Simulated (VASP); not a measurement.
Ni5C2, 7 atoms in the cell. The cell holds a slab with vacuum, 7 atoms: a = 2.492 Å, b = 2.492 Å, c = 29.136 Å, α = 90.00°, β = 90.00°, γ = 120.00°. The cell was built by a generator and needn't be a form met in nature.

| Quantity | Value |
| --- | --- |
| Program | VASP 6.6.1 |
| Task | single point |
| Functional | vdW-DF2 |
| Potentials or basis | VASP PAW PBE potentials, release 64 (Ni, C) |
| Cutoff | 520 eV |
| k mesh | 12 × 12 × 1 |
| Occupations | fermi-dirac, width 0.05 eV |
| Spin | collinear spin, ferromagnetic start |
| Starting moments | [1.0, 1.0, 1.0, 1.0, 1.0, 0.0, 0.0] μB |
| Further INCAR settings | ALGO = Normal; EDIFF = 1e-06; NBANDS = 42 |

Potentials or basis: VASP PAW PBE potentials, release 64 (Ni, C).

The run is started by

```sh
$ cat potpaw_PBE.64/Ni/POTCAR potpaw_PBE.64/C/POTCAR > POTCAR
$ mpirun -np 1 vasp_std > vasp.out
```

Hardware: 1 thread of Intel(R) Xeon(R) 6975P-C (Granite Rapids), with other jobs on the host.

Q: Estimate the wall time of this run.

A: Wall time 17 min on 1 thread of Intel(R) Xeon(R) 6975P-C (Granite Rapids), with other jobs on the host, peak memory 0.9 GiB. Counts: scf iterations 46, k points 19.
